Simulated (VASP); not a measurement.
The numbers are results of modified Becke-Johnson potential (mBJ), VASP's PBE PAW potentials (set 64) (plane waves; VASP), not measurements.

The input files of a VASP run:

INCAR:
```
SYSTEM = Hg8Te8
PREC = Accurate; ENCUT = 400; LREAL = Auto
LASPH = .TRUE.
EDIFF = 1E-6; NELM = 200; ALGO = Normal
LMAXMIX = 6; LMIXTAU = .TRUE.
ISMEAR = 0; SIGMA = 0.05
METAGGA = MBJ
ISIF = 0
LWAVE = .FALSE.; LCHARG = .FALSE.
```

**POSCAR**
```
Hg8Te8
6.6484630
  0.0000000000   0.9999999936   0.9999999936
  0.9999999936   0.0000000000   0.9999999936
  0.9999999936   0.9999999936   0.0000000000
Hg Te
8 8
Cartesian
  0.0000000000   0.0000000000   0.0000000000
  1.4999999903   0.4999999968   0.9999999936
  1.4999999903   0.9999999936   0.4999999968
  0.9999999936   0.4999999968   0.4999999968
  0.0000000000   0.4999999968   0.4999999968
  1.4999999903   0.9999999936   1.4999999903
  0.4999999968   0.4999999968   0.9999999936
  0.9999999936   0.9999999936   0.9999999936
  0.2499999984   0.2499999984   0.2499999984
  0.7499999952   0.7499999952   0.2499999984
  0.7499999952   0.2499999984   0.7499999952
  1.2499999920   0.7499999952   0.7499999952
  0.2499999984   0.7499999952   0.7499999952
  0.7499999952   1.2499999920   0.7499999952
  0.7499999952   0.7499999952   1.2499999920
  1.2499999920   1.2499999920   1.2499999920
```

File KPOINTS:
```
kpoints
0
G
  2 2 2
```

POTCAR, in this order: Hg Te (PBE.64 set). Program: vasp_std. Read from the step before: WAVECAR.

The resulting files:

### OSZICAR
```
       N       E                     dE             d eps       ncg     rms          rms(c)
DAV:   1     0.111138384129E+05    0.11114E+05   -0.88410E+00   524   0.152E+01    0.104E+01
DAV:   2     0.111139589275E+05    0.12051E+00   -0.69022E+00   516   0.734E+00    0.888E+00
DAV:   3     0.111148770771E+05    0.91815E+00   -0.59293E-01   524   0.217E+00    0.703E+00
DAV:   4     0.111175826381E+05    0.27056E+01   -0.43329E+00   516   0.714E+00    0.503E+00
DAV:   5     0.111170382790E+05   -0.54436E+00   -0.28039E+00   516   0.590E+00    0.203E+00
DAV:   6     0.111175061955E+05    0.46792E+00   -0.58052E-02   528   0.927E-01    0.602E-01
DAV:   7     0.111175854059E+05    0.79210E-01   -0.14567E-02   516   0.346E-01    0.699E-01
DAV:   8     0.111179912921E+05    0.40589E+00   -0.34807E-02   532   0.490E-01    0.377E-01
DAV:   9     0.111181992655E+05    0.20797E+00   -0.23156E-02   516   0.513E-01    0.390E-01
DAV:  10     0.111181579409E+05   -0.41325E-01   -0.44979E-03   516   0.213E-01    0.478E-01
DAV:  11     0.111181211671E+05   -0.36774E-01   -0.10813E-03   528   0.136E-01    0.685E-01
DAV:  12     0.111182817717E+05    0.16060E+00   -0.36524E-03   516   0.294E-01    0.132E-01
DAV:  13     0.111182881208E+05    0.63492E-02   -0.49469E-04   534   0.117E-01    0.506E-02
DAV:  14     0.111183150628E+05    0.26942E-01   -0.20753E-04   516   0.444E-02    0.104E-01
DAV:  15     0.111182999111E+05   -0.15152E-01   -0.12766E-04   516   0.346E-02    0.302E-02
DAV:  16     0.111182898018E+05   -0.10109E-01   -0.44061E-05   516   0.248E-02    0.400E-03
DAV:  17     0.111182929074E+05    0.31057E-02   -0.43678E-06   384   0.101E-02    0.151E-02
DAV:  18     0.111182928240E+05   -0.83401E-04   -0.11478E-06   300   0.411E-03    0.831E-03
DAV:  19     0.111182910400E+05   -0.17840E-02   -0.56006E-07   288   0.267E-03    0.314E-03
DAV:  20     0.111182899338E+05   -0.11061E-02   -0.21001E-07   270   0.187E-03    0.848E-04
DAV:  21     0.111182899877E+05    0.53904E-04   -0.64314E-08   276   0.990E-04    0.146E-03
DAV:  22     0.111182897613E+05   -0.22642E-03   -0.15945E-08   276   0.488E-04    0.912E-04
DAV:  23     0.111182896822E+05   -0.79097E-04   -0.93023E-09   276   0.302E-04    0.797E-04
DAV:  24     0.111182894800E+05   -0.20224E-03   -0.63778E-09   270   0.286E-04    0.183E-04
DAV:  25     0.111182895280E+05    0.47985E-04   -0.28069E-09   258   0.204E-04    0.328E-04
DAV:  26     0.111182895138E+05   -0.14194E-04   -0.31700E-10   258   0.858E-05    0.253E-04
DAV:  27     0.111182894818E+05   -0.31964E-04   -0.15051E-10   258   0.622E-05    0.114E-04
DAV:  28     0.111182894736E+05   -0.82149E-05   -0.27554E-10   258   0.645E-05    0.332E-05
DAV:  29     0.111182894674E+05   -0.61627E-05    0.41963E-11   258   0.363E-05    0.114E-05
DAV:  30     0.111182894656E+05   -0.18517E-05   -0.15110E-10   258   0.116E-05    0.132E-05
DAV:  31     0.111182894670E+05    0.14587E-05    0.79552E-11   258   0.698E-06    0.125E-05
DAV:  32     0.111182894701E+05    0.30568E-05    0.22066E-11   258   0.131E-05    0.895E-06
DAV:  33     0.111182894701E+05   -0.12464E-07    0.12080E-10   258   0.493E-06
   1 F= 0.11118289E+05 E0= 0.11118294E+05  d E =-.964206E-02
```

### OUTCAR
```
------------------------ aborting loop because EDIFF is reached ----------------------------------------
  volume of cell :      587.75
      direct lattice vectors                 reciprocal lattice vectors
     0.000000000  6.648462957  6.648462957    -0.075205352  0.075205352  0.075205352
     6.648462957  0.000000000  6.648462957     0.075205352 -0.075205352  0.075205352
     6.648462957  6.648462957  0.000000000     0.075205352  0.075205352 -0.075205352
 POSITION                                       TOTAL-FORCE (eV/Angst)
 -----------------------------------------------------------------------------------
      0.00000      0.00000      0.00000        -0.000000     -0.000000     -0.000000
      3.32423      3.32423      0.00000         0.000000     -0.000000     -0.000000
      3.32423      0.00000      3.32423        -0.000000     -0.000000     -0.000000
      6.64846      3.32423      3.32423         0.000000     -0.000000     -0.000000
      0.00000      3.32423      3.32423        -0.000000     -0.000000     -0.000000
      3.32423      6.64846      3.32423         0.000000     -0.000000      0.000000
      3.32423      3.32423      6.64846        -0.000000     -0.000000     -0.000000
      6.64846      6.64846      6.64846         0.000000     -0.000000     -0.000000
      1.66212      1.66212      1.66212         0.000000      0.000000     -0.000000
      4.98635      4.98635      1.66212        -0.000000      0.000000      0.000000
      4.98635      1.66212      4.98635        -0.000000     -0.000000     -0.000000
      8.31058      4.98635      4.98635         0.000000     -0.000000     -0.000000
      1.66212      4.98635      4.98635        -0.000000      0.000000      0.000000
      4.98635      8.31058      4.98635         0.000000      0.000000     -0.000000
      4.98635      4.98635      8.31058        -0.000000     -0.000000      0.000000
      8.31058      8.31058      8.31058        -0.000000      0.000000     -0.000000
 -----------------------------------------------------------------------------------
    total drift:                                0.000041      0.000041      0.000041
  FREE ENERGIE OF THE ION-ELECTRON SYSTEM (eV)
  ---------------------------------------------------
  free  energy   TOTEN  =     11118.2894700790 eV

  energy  without entropy=    11118.2991121361  energy(sigma->0) =    11118.29429111

     CMBJ =    1.0000

     CMBJA=   -0.0120

     CMBJB=    1.0230

     CMBJE=    0.5000

    CMBJ =    1.2619
```
(Selected blocks of OUTCAR.)

OUTCAR:
```
 val. band max:        2.4840620624   @ k =   0.0000   0.0000   0.0000

 cond. band min:       3.7911977649   @ k =   0.0000   0.0000   0.0000


 Fermi energy:         2.4992552357

 k-point     1 :       0.0000    0.0000    0.0000
  band No.  band energies     occupation
      1      -8.6897      2.00000
      2      -8.2608      2.00000
      3      -8.2607      2.00000
      4      -8.2607      2.00000
      5      -8.2607      2.00000
      6      -8.1135      2.00000
      7      -8.1135      2.00000
      8      -8.1135      2.00000
      9      -4.4108      2.00000
     10      -4.4108      2.00000
     11      -4.4108      2.00000
     12      -4.3080      2.00000
     13      -4.3080      2.00000
     14      -4.3079      2.00000
     15      -4.3079      2.00000
     16      -4.3079      2.00000
     17      -4.3079      2.00000
     18      -4.3079      2.00000
     19      -4.3079      2.00000
     20      -4.1654      2.00000
     21      -4.1654      2.00000
     22      -4.1654      2.00000
     23      -4.1458      2.00000
     24      -4.1458      2.00000
     25      -4.1458      2.00000
     26      -4.1457      2.00000
     27      -4.1457      2.00000
     28      -4.1457      2.00000
     29      -3.9561      2.00000
     30      -3.9561      2.00000
     31      -3.9419      2.00000
     32      -3.9419      2.00000
     33      -3.9419      2.00000
     34      -3.9419      2.00000
     35      -3.9419      2.00000
     36      -3.9419      2.00000
     37      -3.9418      2.00000
     38      -3.9418      2.00000
     39      -3.9059      2.00000
     40      -3.9059      2.00000
     41      -3.9059      2.00000
     42      -3.7014      2.00000
     43      -3.7014      2.00000
     44      -3.7014      2.00000
     45      -3.7012      2.00000
     46      -3.5714      2.00000
     47      -3.5714      2.00000
     48      -3.5714      2.00000
     49      -2.1667      2.00000
     50      -2.1667      2.00000
     51      -2.1667      2.00000
...
```

mBJ is a potential without an energy functional, so only the levels count. Unless said otherwise, spin-orbit coupling is left out, though it shifts the bands of the heavy elements here.

HgTe has no gap in this run: the level at Γ printed as "val. band max" is only partly filled and lies at the Fermi level, within the smearing. The distance from it to "cond. band min" is therefore not a band gap.

The cell is a supercell. The cell's shape comes from a PBE relaxation.
